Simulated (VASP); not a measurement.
# NiTe2 (P1) in VASP: single point with PBEsol

Aim: the single point of NiTe2 with PBEsol.

All numbers are computed with VASP 6.6.1; they aren't measurements. Logs are shortened: lines on timing, memory, paths and dates and some standing lists are left out, and cuts for length are marked.

### 1 The cell of the first run

The typed cell holds 12 atoms: a = 7.688 Å, b = 7.688 Å, c = 5.313 Å, α = 90.00°, β = 90.00°, γ = 120.00°.

### 2 Single point, PBEsol

INCAR reads:

```
SYSTEM = NiTe2
PREC = Accurate
ENCUT = 520
EDIFF = 1E-6
ISMEAR = -1
SIGMA = 0.112
LREAL = .FALSE.
LASPH = .TRUE.
NELM = 120
ALGO = Normal
ISIF = 2
LWAVE = .FALSE.
LCHARG = .FALSE.
GGA = PS
NBANDS = 56
GGA_COMPAT = .FALSE.
```

KPOINTS reads:

```
regular mesh
0
G
  3 3 4
  0 0 0
```

POSCAR reads:

```
NiTe2
1.0
    7.6882983470      0.0000000000      0.0000000000
   -3.8441491735      6.6582616803      0.0000000000
    0.0000000000      0.0000000000      5.3128833838
Ni Te
4 8
Direct
   -0.0107168419     -0.0276014985      0.0012868718
    0.0141451968      0.4896039171      0.0155066456
    0.5068809108      0.0045351176     -0.0755141739
    0.4736063246      0.4881024742     -0.0117322357
    0.1685504902      0.3389820209      0.2574825949
    0.3429857315      0.1794705672      0.7687578862
    0.1698922567      0.8388572375      0.2589930741
    0.3077058326      0.6530519840      0.7443391308
    0.6473217374      0.3137619247      0.2400374538
    0.8352743160      0.1724834582      0.7253852045
    0.6928097259      0.8611059876      0.2644978063
    0.8428585717      0.6631514669      0.7729136334
```

Potentials or basis: VASP PAW PBE potentials, release 64 (Ni, Te).

Command:

```bash
> cat potpaw_PBE.64/Ni/POTCAR potpaw_PBE.64/Te/POTCAR > POTCAR
> mpirun -np 1 vasp_std > vasp.out
```

OUTCAR:

```text
SYSTEM = NiTe2
   PREC = Accurate
   ENCUT = 520
   EDIFF = 1E-6
   ISMEAR = -1
   LREAL = .FALSE.
   LASPH = .TRUE.
   NELM = 120
   ISIF = 2
   GGA = PS

 ion  position               nearest neighbor table
   1  0.989  0.972  0.001-  12 2.39  11 2.44   7 2.51   6 2.67  10 2.78   5 2.79
   2  0.014  0.490  0.016-   5 2.40   8 2.43  10 2.62  12 2.63   7 2.66   9 2.72
   3  0.507  0.005  0.924-   6 2.40  10 2.43   8 2.53   9 2.66  11 2.85   7 2.86
   4  0.474  0.488  0.988-   6 2.37   5 2.48   8 2.56   9 2.68  12 2.71  11 2.90
   5  0.169  0.339  0.257-   2 2.40   4 2.48   1 2.79   8 3.33  10 3.33   6 3.42   8 3.44   6 3.51
                            10 3.59  11 3.67
   6  0.343  0.179  0.769-   4 2.37   3 2.40   1 2.67   9 3.22   5 3.42   7 3.45   9 3.47   5 3.51
                             7 3.53
   7  0.170  0.839  0.259-   1 2.51   2 2.66   3 2.86   8 3.37  12 3.38   6 3.45   8 3.49  12 3.49
                             6 3.53   9 3.66
   8  0.308  0.653  0.744-   2 2.43   3 2.53   4 2.56   5 3.33   7 3.37   5 3.44   7 3.49  12 3.62
                            11 3.62  10 3.67
   9  0.647  0.314  0.240-   3 2.66   4 2.68   2 2.72   6 3.22  10 3.39  12 3.41   6 3.47  10 3.51
                             7 3.66  12 3.67  11 3.67
  10  0.835  0.172  0.725-   3 2.43   2 2.62   1 2.78  11 3.21   5 3.33   9 3.39   9 3.51  11 3.54
                             5 3.59   8 3.67
  11  0.693  0.861  0.264-   1 2.44   3 2.85   4 2.90  10 3.21  12 3.50  10 3.54  12 3.56   8 3.62
                             5 3.67   9 3.67
  12  0.843  0.663  0.773-   1 2.39   2 2.63   4 2.71   7 3.38   9 3.41   7 3.49  11 3.50  11 3.56
                             8 3.62   9 3.67

  LATTYP: Found a hexagonal cell.
 ALAT       =     7.6882983470
 C/A-ratio  =     0.6910350176

  Lattice vectors:

 A1 = (   7.6882983470,   0.0000000000,   0.0000000000)
 A2 = (  -3.8441491735,   6.6582616803,   0.0000000000)
 A3 = (   0.0000000000,   0.0000000000,   5.3128833838)

Analysis of symmetry for initial positions (statically):
=====================================================================
 Subroutine PRICEL returns:
 Original cell was already a primitive cell.

 Routine SETGRP: Setting up the symmetry group for a
 hexagonal supercell.

 Subroutine GETGRP returns: Found  1 space group operations
 (whereof  1 operations were pure point group operations)
 out of a pool of 24 trial point group operations.

The static configuration has the point symmetry C_1 .

Analysis of symmetry for dynamics (positions and initial velocities):
=====================================================================
 Subroutine PRICEL returns:
 Original cell was already a primitive cell.

 Routine SETGRP: Setting up the symmetry group for a
 hexagonal supercell.

 Subroutine GETGRP returns: Found  1 space group operations
 (whereof  1 operations were pure point group operations)
 out of a pool of 24 trial point group operations.

The dynamic configuration has the point symmetry C_1 .

 Subroutine INISYM returns: Found  1 space group operations
 (whereof  1 operations are pure point group operations),
 and found     1 'primitive' translations

----------------------------------------------------------------------------------------

                                     Primitive cell

  volume of cell :     271.9702

  direct lattice vectors                    reciprocal lattice vectors
     7.688298347  0.000000000  0.000000000     0.130067793  0.075094675  0.000000000
    -3.844149173  6.658261680  0.000000000     0.000000000  0.150189351  0.000000000
     0.000000000  0.000000000  5.312883384     0.000000000  0.000000000  0.188221711

  length of vectors
     7.688298347  7.688298347  5.312883384     0.150189351  0.150189351  0.188221711

  position of ions in fractional coordinates (direct lattice)
     0.989283158  0.972398502  0.001286872
     0.014145197  0.489603917  0.015506646
     0.506880911  0.004535118  0.924485826
     0.473606325  0.488102474  0.988267764
     0.168550490  0.338982021  0.257482595
     0.342985732  0.179470567  0.768757886
     0.169892257  0.838857238  0.258993074
     0.307705833  0.653051984  0.744339131
     0.647321737  0.313761925  0.240037454
     0.835274316  0.172483458  0.725385205
     0.692809726  0.861105988  0.264497806
     0.842858572  0.663151467  0.772913633

  ion indices of the primitive-cell ions
   primitive index   ion index
                 1           1
                 2           2
                 3           3
                 4           4
                 5           5
                 6           6
                 7           7
                 8           8
                 9           9
                10          10
                11          11
                12          12

----------------------------------------------------------------------------------------

 KPOINTS: regular mesh

Automatic generation of k-mesh.
 Grid dimensions read from file:
 generate k-points for:    3    3    4

 Generating k-lattice:

  Cartesian coordinates                     Fractional coordinates (reciprocal lattice)
     0.043355931  0.025031558  0.000000000     0.333333333 -0.000000000  0.000000000
     0.000000000  0.050063117  0.000000000     0.000000000  0.333333333  0.000000000
     0.000000000  0.000000000  0.047055428     0.000000000  0.000000000  0.250000000

  Length of vectors
     0.050063117  0.050063117  0.047055428

  Shift w.r.t. Gamma in fractional coordinates (k-lattice)
     0.000000000  0.000000000  0.000000000

 Subroutine IBZKPT returns following result:
 ===========================================

 Found     19 irreducible k-points:

 Following reciprocal coordinates:
            Coordinates               Weight
  0.000000  0.000000  0.000000      1.000000
  0.333333  0.000000  0.000000      2.000000
  0.000000  0.333333  0.000000      2.000000
 -0.333333  0.333333  0.000000      2.000000
  0.333333  0.333333  0.000000      2.000000
  0.000000  0.000000  0.250000      2.000000
[... 11 lines left out ...]
 -0.333333  0.333333  0.500000      2.000000
  0.333333  0.333333  0.500000      2.000000
   k-points           NKPTS =     19   k-points in BZ     NKDIM =     19   number of bands    NBANDS=     56
   number of dos      NEDOS =    301   number of ions     NIONS =     12
   total plane-waves  NPLWV = 144000
   dimension x,y,z NGX =    60 NGY =   60 NGZ =   40
   dimension x,y,z NGXF=   120 NGYF=  120 NGZF=   80
   ions per type =               4   8
   NGX,Y,Z   is equivalent  to a cutoff of  12.97, 12.97, 12.52 a.u.
   NGXF,Y,Z  is equivalent  to a cutoff of  25.95, 25.95, 25.03 a.u.
 SYSTEM =  NiTe2
   PREC   = accura    normal or accurate (medium, high low for compatibility)
   ISTART =      0    job   : 0-new  1-cont  2-samecut
   ICHARG =      2    charge: 1-file 2-atom 10-const
   ISPIN  =      1    spin polarized calculation?
   LNONCOLLINEAR =      F non collinear calculations
   LSORBIT =      F    spin-orbit coupling
   LASPH  =      T    aspherical Exc in radial PAW
   ENCUT  =  520.0 eV  38.22 Ry    6.18 a.u.  14.30 14.30  9.88*2*pi/ulx,y,z
   NELM   =    120;   NELMIN=  2; NELMDL= -5     # of ELM steps
   EDIFF  = 0.1E-05   stopping-criterion for ELM
   LREAL  =      F    real-space projection
   EDIFFG = 0.1E-04   stopping-criterion for IOM
   NSW    =      0    number of steps for IOM
   IBRION =     -1    ionic relax: 0-MD 1-quasi-New 2-CG
   NFREE  =      0    steps in history (QN), initial steepest desc. (CG)
   ISIF   =      2    stress and relaxation
   ISYM   =      2    0-nonsym 1-usesym 2-fastsym
   POTIM  = 0.5000    time-step for ionic-motion
   TEBEG  =    0.0;   TEEND  =   0.0 temperature during run
   PSTRESS=    0.0 pullay stress
   NELECT =      88.0000    total number of electrons
   NUPDOWN=      -1.0000    fix difference up-down
   EMIN   =  10.00;   EMAX   =-10.00  energy-range for DOS
   EFERMI =   0.00;   METHOD = LEGACY
   ISMEAR =    -1;   SIGMA  =   0.11  broadening in eV -4-tet -1-fermi 0-gaus
   EFERMI_NEDOS =   21; number of points for ismear=-14 and -15
   IALGO  =     38    algorithm
   IMIX   =      4    mixing-type and parameters
     AMIX     =   0.40;   BMIX     =  1.00
     AMIX_MAG =   1.60;   BMIX_MAG =  1.00
  volume/ion in A,a.u.               =      22.66       152.95
  Fermi-wavevector in a.u.,A,eV,Ry     =   1.123902  2.123868 17.186289  1.263157
  Thomas-Fermi vector in A             =   2.260571
   LORBIT       =      0    0 simple, 1 ext, 2 COOP (PROOUT), +10 PAW based schemes
   GGA     = PS    functional components
   LHFCALC =     F    Hartree Fock is set to
   AEXX    =    0.0000 exact exchange contribution
   IVDW    =     0    specifies the selected vdW correction
   LEPSILON=     F    determine dielectric tensor
   LRPA    =     F    only Hartree local field effects (RPA)
 non-spin polarized calculation
  energy-cutoff  :      520.00
  volume of cell :      271.97
 maximum number of plane-waves:      7352
 NGX is ok and might be reduce to    60
   NGX = 29   NGY = 29   NGZ = 19

 number of electron      87.9999979 magnetization

 Free energy of the ion-electron system (eV)
  ---------------------------------------------------
  ext. energy  EPLUGINS =         0.00000000
  ---------------------------------------------------
  free energy    TOTEN  =       -54.65664566 eV

  energy without entropy =      -54.36165848  energy(sigma->0) =      -54.50915207

 E-fermi :   8.0457     XC(G=0): -10.5846

 val. band max:        8.0413910122   @ k =  -0.3333   0.0000   0.2500
 cond. band min:       8.0721335801   @ k =  -0.3333   0.3333   0.0000
 fundamental gap:      0.0307425679
 Fermi energy:         8.0456850453

 k-point     1 :       0.0000    0.0000    0.0000
  band No.  band energies     occupation
      1      -5.8491      2.00000
      2      -3.9549      2.00000
      3      -3.8908      2.00000
      4      -3.8667      2.00000
      5      -2.9992      2.00000
      6      -2.9939      2.00000
[... 48 lines left out ...]
     55      11.3093      0.00000
     56      11.8737      0.00000

 k-point     2 :       0.3333    0.0000    0.0000
  band No.  band energies     occupation
      1      -5.5520      2.00000
      2      -4.7192      2.00000
      3      -4.0002      2.00000
      4      -3.9366      2.00000
      5      -2.8098      2.00000
      6      -2.7719      2.00000
[... 48 lines left out ...]
     55      11.9387      0.00000
     56      12.4872      0.00000

 k-point     3 :       0.0000    0.3333    0.0000
  band No.  band energies     occupation
      1      -5.5583      2.00000
      2      -4.6736      2.00000
      3      -4.0885      2.00000
      4      -3.9167      2.00000
      5      -2.8342      2.00000
      6      -2.7120      2.00000
[... 877 lines left out ...]
 k-point    18 :      -0.3333    0.3333    0.5000
  band No.  band energies     occupation
      1      -4.7721      2.00000
      2      -4.1602      2.00000
      3      -3.9522      2.00000
      4      -3.5738      2.00000
      5      -3.5164      2.00000
      6      -3.3433      2.00000
[... 48 lines left out ...]
     55      12.7052      0.00000
     56      12.9644      0.00000

 k-point    19 :       0.3333    0.3333    0.5000
  band No.  band energies     occupation
      1      -4.4592      2.00000
      2      -4.2295      2.00000
      3      -3.9395      2.00000
      4      -3.8904      2.00000
      5      -3.6866      2.00000
      6      -3.4854      2.00000
[... 48 lines left out ...]
     55      13.2069      0.00000
     56      13.6802      0.00000

------------------------ aborting loop because EDIFF is reached ----------------------------------------

  FORCE on cell =-STRESS in cart. coord.  units (eV):
  Direction    XX          YY          ZZ          XY          YZ          ZX
  --------------------------------------------------------------------------------------
  -------------------------------------------------------------------------------------
  Total       -0.1648008     -0.6426031     -2.3319440     -0.0603900     -0.0031626     -0.6178971
  in kB       -0.9708417     -3.7855765    -13.7374881     -0.3557574     -0.0186308     -3.6400335
  external PRESSURE =      -6.1646354 kB  Pullay stress =       0.0000000 kB

 VOLUME and BASIS-vectors are now :
 -----------------------------------------------------------------------------
  energy-cutoff  :      520.00
  volume of cell :      271.97
      direct lattice vectors                 reciprocal lattice vectors
     7.688298347  0.000000000  0.000000000     0.130067793  0.075094675  0.000000000
    -3.844149173  6.658261680  0.000000000     0.000000000  0.150189351  0.000000000
     0.000000000  0.000000000  5.312883384     0.000000000  0.000000000  0.188221711

 POSITION                                       TOTAL-FORCE (eV/Angst)
 -----------------------------------------------------------------------------------
      3.86786      6.47448      0.00684         0.238512      1.778416      0.073542
     -1.77336      3.25991      0.08238        -1.697364      0.293293     -0.069419
      3.87962      0.03020      4.91169         0.052694     -0.536168      1.983758
      1.76489      3.24991      5.25055         0.878725      1.355516      0.655323
     -0.00723      2.25703      1.36798         0.266900     -0.695350      0.143432
      1.94706      1.19496      4.08432        -0.904522     -0.975031     -1.027525
     -1.91851      5.58533      1.37600         0.397096     -0.357180     -0.351172
     -0.14470      4.34819      3.95459         0.924327      0.540966     -0.232992
      3.77066      2.08911      1.27529         0.392510      0.447612     -0.339921
      5.75879      1.14844      3.85389         0.683309     -0.190305      0.115002
      2.01631      5.73347      1.40525        -0.833672     -0.872718     -0.476940
      3.93090      4.41544      4.10640        -0.398515     -0.789049     -0.473088
 -----------------------------------------------------------------------------------
    total drift:                               -0.000275     -0.000939      0.000984

  FREE ENERGIE OF THE ION-ELECTRON SYSTEM (eV)
  ---------------------------------------------------
  free  energy   TOTEN  =       -54.6566456566 eV

  energy  without entropy=      -54.3616584812  energy(sigma->0) =      -54.50915207
```

It took 9.5 min on 1 thread of Intel Xeon Platinum 8259CL at 2.50GHz (Skylake/Cascade Lake), shared host; peak memory 0.49 GiB.

What came out:

- Free energy: -54.6566 eV
- Pressure: -0.6 GPa
- Largest force: 2.056 eV/Å
- Band gap on the k mesh: zero (band 44 reaches 8.56 eV, above the bottom of band 45 at 7.92 eV)

Forces in eV/Å, atoms in the order of the input:
```
Ni   0.239  1.778  0.074
Ni  -1.697  0.293 -0.069
Ni   0.053 -0.536  1.984
Ni   0.879  1.356  0.655
Te   0.267 -0.695  0.143
Te  -0.905 -0.975 -1.028
Te   0.397 -0.357 -0.351
Te   0.924  0.541 -0.233
Te   0.393  0.448 -0.340
Te   0.683 -0.190  0.115
Te  -0.834 -0.873 -0.477
Te  -0.399 -0.789 -0.473
```

Stress tensor (GPa, compression positive):
```
-0.10 -0.04 -0.36
-0.04 -0.38  0.00
-0.36  0.00 -1.37
```

Levels at points of the mesh, in eV from the Fermi level:
```csv
k point,band 40,band 41,band 42,band 43,band 44,band 45,band 46,band 47,band 48,band 49
"(0.00, 0.00, 0.00)",-1.69,-1.61,-0.30,-0.16,-0.13,0.42,0.62,0.85,1.00,1.75
"(0.00, 0.00, 0.50)",-0.50,-0.43,-0.32,-0.10,-0.07,0.28,0.30,0.59,0.93,1.03
```

Caveat: the PAW data sets were made with another functional, which shifts forces and pressure a little; spin-orbit coupling is left out, which moves the levels of the heavy elements. Spin polarisation is off, so any magnetic state and its effect on volume and gap are missing.
